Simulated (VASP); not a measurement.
# Ge5I in VASP: work function with LDA

Aim: the work function of Ge5I with LDA.

Everything below comes from runs of VASP 6.6.1. Logs are shortened: lines on timing, memory, paths and dates and some standing lists are left out, and cuts for length are marked.

### 1 Starting point

The cell holds a slab with vacuum, 12 atoms: a = 3.978 Å, b = 3.978 Å, c = 32.904 Å, α = 90.00°, β = 90.00°, γ = 120.00°.

The cell was built by a generator and needn't be a form met in nature.

### 2 Work function, LDA

Input file INCAR:

```
SYSTEM = Ge5I
PREC = Accurate ; ENCUT = 520
EDIFF = 1E-7 ; ISMEAR = 0
SIGMA = 0.03 ; LREAL = .FALSE.
LASPH = .TRUE. ; NELM = 100
ALGO = Normal ; ISIF = 2
LWAVE = .FALSE. ; LCHARG = .TRUE.
LDIPOL = .TRUE. ; IDIPOL = 3
DIPOL = 0.5 0.5 0.500 ; GGA = CA
LVHAR = .TRUE. ; LVACPOTAV = .TRUE.
KPAR = 4
```

Input file KPOINTS:

```
regular mesh
0
G
  8 8 1
  0 0 0
```

Input file POSCAR:

```
Ge5I                                    
1.0
    3.9780696000      0.0000000000      0.0000000000
   -1.9890348500      3.4451093100      0.0000000000
    0.0000000000      0.0000000000     32.9043058500
  Ge              I             
    10     2
Direct
     0.0000000000000000    0.0000000000000000    0.2906840216157264
     0.6666669999999968    0.3333330000000032    0.3145929092516069
     0.6666669999999968    0.3333330000000032    0.3887080692193678
     0.3333330000000032    0.6666669999999968    0.4135285794489457
     0.3333330000000032    0.6666669999999968    0.4876511653043038
     1.0000000000000000    0.0000000000000000    0.5123488346956961
     0.0000000000000000    0.0000000000000000    0.5864744305510547
     0.6666669999999968    0.3333330000000032    0.6112949407806327
     0.6666669999999968    0.3333330000000032    0.6854070907483930
     0.3333330000000032    0.6666669999999968    0.7093159783842738
     0.3333330000000032    0.6666669999999968    0.7855555233047208
     0.0000000000000000    0.0000000000000000    0.2144444766952791
```

Potentials or basis: VASP PAW LDA potentials, release 64 (Ge_d, I).

The run is started by

```console
> cat potpaw_LDA.64/Ge_d/POTCAR potpaw_LDA.64/I/POTCAR > POTCAR
> mpirun -np 4 vasp_std > vasp.out
```

OUTCAR:

```text
SYSTEM = Ge5I
   PREC = Accurate
   ENCUT = 520
   EDIFF = 1E-7
   ISMEAR = 0
   LREAL = .FALSE.
   LASPH = .TRUE.
   NELM = 100
   ISIF = 2
   GGA = CA

 ion  position               nearest neighbor table
   1  0.000  0.000  0.291-   2 2.43   2 2.43   2 2.43  12 2.51
   2  0.667  0.333  0.315-   1 2.43   1 2.43   1 2.43   3 2.44
   3  0.667  0.333  0.389-   4 2.44   4 2.44   4 2.44   2 2.44
   4  0.333  0.667  0.414-   3 2.44   3 2.44   3 2.44   5 2.44
   5  0.333  0.667  0.488-   6 2.44   6 2.44   6 2.44   4 2.44
   6  0.000  0.000  0.512-   5 2.44   5 2.44   5 2.44   7 2.44
   7  0.000  0.000  0.586-   8 2.44   8 2.44   8 2.44   6 2.44
   8  0.667  0.333  0.611-   7 2.44   7 2.44   7 2.44   9 2.44
   9  0.667  0.333  0.685-  10 2.43  10 2.43  10 2.43   8 2.44
  10  0.333  0.667  0.709-   9 2.43   9 2.43   9 2.43  11 2.51
  11  0.333  0.667  0.786-  10 2.51
  12  0.000  0.000  0.214-   1 2.51

  LATTYP: Found a hexagonal cell.
 ALAT       =     3.9780696000
 C/A-ratio  =     8.2714253793

  Lattice vectors:

 A1 = (   3.9780696000,   0.0000000000,   0.0000000000)
 A2 = (  -1.9890348500,   3.4451093100,   0.0000000000)
 A3 = (   0.0000000000,   0.0000000000,  32.9043058500)

Analysis of symmetry for initial positions (statically):
=====================================================================
 Subroutine PRICEL returns:
 Original cell was already a primitive cell.

 Routine SETGRP: Setting up the symmetry group for a
 hexagonal supercell.

 Subroutine GETGRP returns: Found 12 space group operations
 (whereof  6 operations were pure point group operations)
 out of a pool of 24 trial point group operations.

The static configuration has the point symmetry C_3v.
 The point group associated with its full space group is D_3d.

Analysis of symmetry for dynamics (positions and initial velocities):
=====================================================================
 Subroutine PRICEL returns:
 Original cell was already a primitive cell.

 Routine SETGRP: Setting up the symmetry group for a
 hexagonal supercell.

 Subroutine GETGRP returns: Found 12 space group operations
 (whereof  6 operations were pure point group operations)
 out of a pool of 24 trial point group operations.

The dynamic configuration has the point symmetry C_3v.
 The point group associated with its full space group is D_3d.

 Subroutine INISYM returns: Found 12 space group operations
 (whereof  6 operations are pure point group operations),
 and found     1 'primitive' translations

----------------------------------------------------------------------------------------

                                     Primitive cell

  volume of cell :     450.9497

  direct lattice vectors                    reciprocal lattice vectors
     3.978069600  0.000000000  0.000000000     0.251378206  0.145133280  0.000000000
    -1.989034850  3.445109310  0.000000000     0.000000000  0.290266552  0.000000000
     0.000000000  0.000000000 32.904305850     0.000000000  0.000000000  0.030391159

  length of vectors
     3.978069600  3.978069606 32.904305850     0.290266552  0.290266552  0.030391159

  position of ions in fractional coordinates (direct lattice)
     0.000000000  0.000000000  0.290684022
     0.666667000  0.333333000  0.314592909
     0.666667000  0.333333000  0.388708069
     0.333333000  0.666667000  0.413528579
     0.333333000  0.666667000  0.487651165
     0.000000000  0.000000000  0.512348835
     0.000000000  0.000000000  0.586474431
     0.666667000  0.333333000  0.611294941
     0.666667000  0.333333000  0.685407091
     0.333333000  0.666667000  0.709315978
     0.333333000  0.666667000  0.785555523
     0.000000000  0.000000000  0.214444477

  ion indices of the primitive-cell ions
   primitive index   ion index
                 1           1
                 2           2
                 3           3
                 4           4
                 5           5
                 6           6
                 7           7
                 8           8
                 9           9
                10          10
                11          11
                12          12

----------------------------------------------------------------------------------------

 KPOINTS: regular mesh

Automatic generation of k-mesh.
 Grid dimensions read from file:
 generate k-points for:    8    8    1

 Generating k-lattice:

  Cartesian coordinates                     Fractional coordinates (reciprocal lattice)
     0.031422276  0.018141660  0.000000000     0.125000000  0.000000000  0.000000000
     0.000000000  0.036283319  0.000000000     0.000000000  0.125000000  0.000000000
     0.000000000  0.000000000  0.030391159     0.000000000  0.000000000  1.000000000

  Length of vectors
     0.036283319  0.036283319  0.030391159

  Shift w.r.t. Gamma in fractional coordinates (k-lattice)
     0.000000000  0.000000000  0.000000000

 Subroutine IBZKPT returns following result:
 ===========================================

 Found     10 irreducible k-points:

 Following reciprocal coordinates:
            Coordinates               Weight
  0.000000  0.000000  0.000000      1.000000
  0.125000 -0.000000  0.000000      6.000000
  0.250000 -0.000000  0.000000      6.000000
  0.375000  0.000000  0.000000      6.000000
  0.500000 -0.000000  0.000000      3.000000
  0.125000  0.125000  0.000000      6.000000
  0.250000  0.125000  0.000000     12.000000
  0.375000  0.125000  0.000000     12.000000
  0.250000  0.250000  0.000000      6.000000
  0.375000  0.250000  0.000000      6.000000
   k-points           NKPTS =     10   k-points in BZ     NKDIM =     10   number of bands    NBANDS=     92
   number of dos      NEDOS =    301   number of ions     NIONS =     12
   total plane-waves  NPLWV = 225000
   dimension x,y,z NGX =    30 NGY =   30 NGZ =  250
   dimension x,y,z NGXF=    60 NGYF=   60 NGZF=  500
   ions per type =              10   2
   NGX,Y,Z   is equivalent  to a cutoff of  12.54, 12.54, 12.63 a.u.
   NGXF,Y,Z  is equivalent  to a cutoff of  25.07, 25.07, 25.26 a.u.
 SYSTEM =  Ge5I
   PREC   = accura    normal or accurate (medium, high low for compatibility)
   ISTART =      0    job   : 0-new  1-cont  2-samecut
   ICHARG =      2    charge: 1-file 2-atom 10-const
   ISPIN  =      1    spin polarized calculation?
   LNONCOLLINEAR =      F non collinear calculations
   LSORBIT =      F    spin-orbit coupling
   LASPH  =      T    aspherical Exc in radial PAW
   ENCUT  =  520.0 eV  38.22 Ry    6.18 a.u.   7.40  7.40 61.18*2*pi/ulx,y,z
   NELM   =    100;   NELMIN=  2; NELMDL= -5     # of ELM steps
   EDIFF  = 0.1E-06   stopping-criterion for ELM
   LREAL  =      F    real-space projection
   EDIFFG = 0.1E-05   stopping-criterion for IOM
   NSW    =      0    number of steps for IOM
   IBRION =     -1    ionic relax: 0-MD 1-quasi-New 2-CG
   NFREE  =      0    steps in history (QN), initial steepest desc. (CG)
   ISIF   =      2    stress and relaxation
   ISYM   =      2    0-nonsym 1-usesym 2-fastsym
   POTIM  = 0.5000    time-step for ionic-motion
   TEBEG  =    0.0;   TEEND  =   0.0 temperature during run
   PSTRESS=    0.0 pullay stress
   NELECT =     154.0000    total number of electrons
   NUPDOWN=      -1.0000    fix difference up-down
   EMIN   =  10.00;   EMAX   =-10.00  energy-range for DOS
   EFERMI =   0.00;   METHOD = LEGACY
   ISMEAR =     0;   SIGMA  =   0.03  broadening in eV -4-tet -1-fermi 0-gaus
   EFERMI_NEDOS =   21; number of points for ismear=-14 and -15
   IALGO  =     38    algorithm
   IMIX   =      4    mixing-type and parameters
     AMIX     =   0.40;   BMIX     =  1.00
     AMIX_MAG =   1.60;   BMIX_MAG =  1.00
  volume/ion in A,a.u.               =      37.58       253.60
  Fermi-wavevector in a.u.,A,eV,Ry     =   1.144298  2.162409 17.815704  1.309417
  Thomas-Fermi vector in A             =   2.280990
   LORBIT       =      0    0 simple, 1 ext, 2 COOP (PROOUT), +10 PAW based schemes
   GGA     = CA    functional components
   LHFCALC =     F    Hartree Fock is set to
   AEXX    =    0.0000 exact exchange contribution
   IVDW    =     0    specifies the selected vdW correction
   LEPSILON=     F    determine dielectric tensor
   LRPA    =     F    only Hartree local field effects (RPA)
 non-spin polarized calculation
 Gauss-broadening in eV      SIGMA  =   0.03
  energy-cutoff  :      520.00
  volume of cell :      450.95
 maximum number of plane-waves:     12225
 NGX is ok and might be reduce to    30
   NGX = 15   NGY = 15   NGZ =123

 number of electron     154.0000136 magnetization

 dipolmoment           0.000000      0.000000     -0.001111 electrons x Angstroem

 Free energy of the ion-electron system (eV)
  ---------------------------------------------------
  ext. energy  EPLUGINS =         0.00000000
  ---------------------------------------------------
  free energy    TOTEN  =       -56.11778455 eV

  energy without entropy =      -56.11706580  energy(sigma->0) =      -56.11742518

 E-fermi :   1.5170     XC(G=0):  -6.9239

 val. band max:        1.4432563140   @ k =   0.0000   0.0000   0.0000
 cond. band min:       1.5242018844   @ k =   0.0000   0.0000   0.0000
 fundamental gap:      0.0809455704
 Fermi energy:         1.5170118311

 k-point     1 :       0.0000    0.0000    0.0000
  band No.  band energies     occupation
      1     -23.7554      2.00000
      2     -23.7554      2.00000
      3     -23.7407      2.00000
      4     -23.7407      2.00000
      5     -23.7382      2.00000
      6     -23.7236      2.00000
[... 909 lines left out ...]
     88       6.0421      0.00000
     89       6.0590      0.00000
 [bands above 89 left out]

------------------------ aborting loop because EDIFF is reached ----------------------------------------

  FORCE on cell =-STRESS in cart. coord.  units (eV):
  Direction    XX          YY          ZZ          XY          YZ          ZX
  --------------------------------------------------------------------------------------
  -------------------------------------------------------------------------------------
  Total        2.0109722      2.0109722     -0.3218528     -0.0000000      0.0000000     -0.0000000
  in kB        7.1447746      7.1447745     -1.1435096     -0.0000001      0.0000000     -0.0000000
  external PRESSURE =       4.3820132 kB  Pullay stress =       0.0000000 kB

 VOLUME and BASIS-vectors are now :
 -----------------------------------------------------------------------------
  energy-cutoff  :      520.00
  volume of cell :      450.95
      direct lattice vectors                 reciprocal lattice vectors
     3.978069600  0.000000000  0.000000000     0.251378206  0.145133280  0.000000000
    -1.989034850  3.445109310  0.000000000     0.000000000  0.290266552  0.000000000
     0.000000000  0.000000000 32.904305850     0.000000000  0.000000000  0.030391159

 POSITION                                       TOTAL-FORCE (eV/Angst)
 -----------------------------------------------------------------------------------
      0.00000      0.00000      9.56476         0.000000      0.000000      0.001898
      1.98904      1.14837     10.35146         0.000000     -0.000000      0.002005
      1.98904      1.14837     12.79017         0.000000     -0.000000      0.009004
     -0.00000      2.29674     13.60687        -0.000000      0.000000      0.009813
     -0.00000      2.29674     16.04582        -0.000000      0.000000      0.005846
      0.00000      0.00000     16.85848         0.000000     -0.000000     -0.005846
      0.00000      0.00000     19.29753         0.000000     -0.000000     -0.009813
      1.98904      1.14837     20.11424        -0.000000     -0.000000     -0.009004
      1.98904      1.14837     22.55284        -0.000000      0.000000     -0.002005
     -0.00000      2.29674     23.33955        -0.000000     -0.000000     -0.001898
     -0.00000      2.29674     25.84816         0.000000      0.000000     -0.004486
      0.00000      0.00000      7.05615         0.000000     -0.000000      0.004486
 -----------------------------------------------------------------------------------
    total drift:                                0.000066     -0.000038     -0.234346

  FREE ENERGIE OF THE ION-ELECTRON SYSTEM (eV)
  ---------------------------------------------------
  free  energy   TOTEN  =       -56.1177845508 eV

  energy  without entropy=      -56.1170658003  energy(sigma->0) =      -56.11742518

 vacuum level on the upper side and lower side of the slab         6.336         6.350
```

Wall time 2.9 min (4 MPI ranks of AMD EPYC 9R45 (Zen 5), shared host); peak memory 0.57 GiB.

What came out:

```yaml
Free_energy: -56.1178 eV
Largest_force: 0.010 eV/Å
Band_gap_on_the_k_mesh: none (metal or under the smearing width)
Work_function_of_the_upper_face: 4.82 eV
Work_function_of_the_lower_face: 4.83 eV
```

Forces on the atoms (eV/Å):
```
Ge   0.000  0.000  0.002
Ge   0.000  0.000  0.002
Ge   0.000  0.000  0.009
Ge   0.000  0.000  0.010
Ge   0.000  0.000  0.006
Ge   0.000  0.000 -0.006
Ge   0.000  0.000 -0.010
Ge   0.000  0.000 -0.009
Ge   0.000  0.000 -0.002
Ge   0.000  0.000 -0.002
I    0.000  0.000 -0.004
I    0.000  0.000  0.004
```

Spin-orbit coupling is left out, which matters for the levels of I.
